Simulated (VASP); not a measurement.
Method: LDA (Ceperley-Alder, Perdew-Zunger), VASP's LDA PAW potentials (set 64) (plane waves; VASP).

VASP input:

**KPOINTS**
```
Automatic mesh
0
Gamma
11 11 11
0 0 0
```

POSCAR:
```
TlCl
1
    3.2976974378     0.0000000000    -0.0000000000
    0.0000000000     3.2976974378     0.0000000000
   -0.0000000000     0.0000000000     3.2976974378
Tl Cl
1 1
Direct
  0.0000000000   0.0000000000   0.0000000000
  0.5000000000   0.5000000000   0.5000000000
```

**INCAR**
```
ISMEAR  =  1   ! Methfessel-Paxton
IBRION  =  2   ! conjugate gradients
LWAVE  =  .FALSE.
PSTRESS  =  300   ! kbar
PREC  =  Accurate
ALGO  =  Normal   ! blocked Davidson
LMAXMIX  =  4
ENCUT  =  500   ! plane-wave cut-off (eV)
LASPH  =  .TRUE.   ! aspherical one-centre terms
NELM  =  100   ! most electronic steps
LCHARG  =  .FALSE.
ISIF  =  3   ! ions, shape and volume
SIGMA  =  0.1
NSW  =  40   ! most ionic steps
SYSTEM  =  TlCl
EDIFF  =  1E-6   ! SCF stop (eV)
EDIFFG  =  -0.02
LREAL  =  .FALSE.   ! projection in real space or not
```

POTCAR, in this order: Tl_d Cl (LDA.64 set). Program: vasp_std.

Question: What does the run give for the energy per atom (σ→0, without the pV term)?

Answer: 
- energy per atom (σ→0): -3014 meV/atom

OSZICAR:
```
...
   2 F= 0.69890392E+00 E0= 0.69884405E+00  d E =0.117941E-03
       N       E                     dE             d eps       ncg     rms          rms(c)
DAV:   1    -0.602962222977E+01    0.19032E-01   -0.32753E-02  1580   0.182E+00    0.249E-01
DAV:   2    -0.602814512769E+01    0.14771E-02   -0.28682E-03  1592   0.543E-01    0.975E-02
DAV:   3    -0.602792318705E+01    0.22194E-03   -0.81386E-04  1580   0.291E-01    0.690E-02
DAV:   4    -0.602791933569E+01    0.38514E-05   -0.24661E-05  1736   0.444E-02    0.122E-02
DAV:   5    -0.602791884713E+01    0.48856E-06   -0.28622E-06  1500   0.182E-02
   3 F= 0.69872948E+00 E0= 0.69865713E+00  d E =-.565010E-04
```

The compound is TlCl in the CsCl type structure. This run relaxes it under an external pressure of 30 GPa, so F and E0 in OSZICAR are enthalpies that include the pV term, while the energies in the DAV lines don't. Symmetry was kept, so distortions that lower it aren't found.
